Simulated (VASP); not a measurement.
Here is the system:

```yaml
crystal:
  lattice:
    - [1.34486, -2.32936, 0.00000]
    - [1.34486, 2.32936, 0.00000]
    - [0.00000, 0.00000, 4.24213]
  atoms:
    - { symbol: Ru, position: [0.33333, 0.66667, 0.25000] }
    - { symbol: Ru, position: [0.66667, 0.33333, 0.75000] }
```

Method: PBEsol GGA, VASP's PBE PAW potentials (set 64) (plane waves; VASP). Run with 480 eV cut-off, 18×18×10 Γ-centred mesh, first-order Methfessel-Paxton smearing of 0.10 eV, potentials Ru_pv.

Each row applies one change to this cell, which was relaxed at other settings and keeps the small stress of the first row; at a fixed cut-off the stress holds a Pulay part, so it need not integrate to ΔE exactly. Stress is in GPa, positive when the cell is compressed.

| change | ΔE (meV/atom) | σxx | σyy | σzz | largest shear component, with its sign (GPa) | largest force (eV/Å) |
|---|---|---|---|---|---|---|
| none | 0.0 | 0.30 | 0.30 | 1.60 | 0.00 | 0.000 |
| biaxial strain of +0.5 % in the xy plane | 1.3 | -3.68 | -3.68 | -0.51 | 0.00 | 0.000 |
| biaxial strain of -0.5 % in the xy plane | 2.0 | 4.53 | 4.53 | 3.76 | 0.00 | 0.000 |
| biaxial strain of +1.0 % in the xy plane | 5.9 | -7.42 | -7.42 | -2.49 | 0.00 | 0.000 |
| biaxial strain of -1.0 % in the xy plane | 7.6 | 9.09 | 9.09 | 5.94 | 0.00 | 0.000 |
| biaxial strain of +1.5 % in the xy plane | 13.4 | -10.96 | -10.96 | -4.34 | 0.00 | 0.000 |
| biaxial strain of -1.5 % in the xy plane | 17.1 | 13.99 | 13.99 | 8.10 | 0.00 | 0.000 |
| biaxial strain of +2.0 % in the xy plane | 24.0 | -14.30 | -14.30 | -6.05 | 0.00 | 0.000 |
| biaxial strain of -2.0 % in the xy plane | (withheld) | (withheld) | (withheld) | (withheld) | (withheld) | (withheld) |
| biaxial strain of +2.5 % in the xy plane | 37.4 | -17.44 | -17.44 | -7.66 | 0.00 | 0.000 |
| biaxial strain of -2.5 % in the xy plane | 48.7 | 24.73 | 24.73 | 12.72 | 0.00 | 0.000 |
| biaxial strain of +3.0 % in the xy plane | (withheld) | (withheld) | (withheld) | (withheld) | (withheld) | (withheld) |
| biaxial strain of -3.0 % in the xy plane | 71.1 | 30.55 | 30.55 | 15.27 | 0.00 | 0.000 |

Task: Some entries are withheld; supply them.

Result: 
- biaxial strain of -2.0 % in the xy plane, ΔE (meV/atom): 30.8
- biaxial strain of -2.0 % in the xy plane, σxx: 19.21
- biaxial strain of -2.0 % in the xy plane, σyy: 19.21
- biaxial strain of -2.0 % in the xy plane, σzz: 10.33
- biaxial strain of -2.0 % in the xy plane, largest shear component, with its sign (GPa): 0.00
- biaxial strain of -2.0 % in the xy plane, largest force (eV/Å): 0.000
- biaxial strain of +3.0 % in the xy plane, ΔE (meV/atom): 53.4
- biaxial strain of +3.0 % in the xy plane, σxx: -20.39
- biaxial strain of +3.0 % in the xy plane, σyy: -20.39
- biaxial strain of +3.0 % in the xy plane, σzz: -9.18
- biaxial strain of +3.0 % in the xy plane, largest shear component, with its sign (GPa): 0.00
- biaxial strain of +3.0 % in the xy plane, largest force (eV/Å): 0.000

Failed runs are left out, and for metals the shear rows, which the mesh's noise covers.

The compound is Ru in the hcp structure.
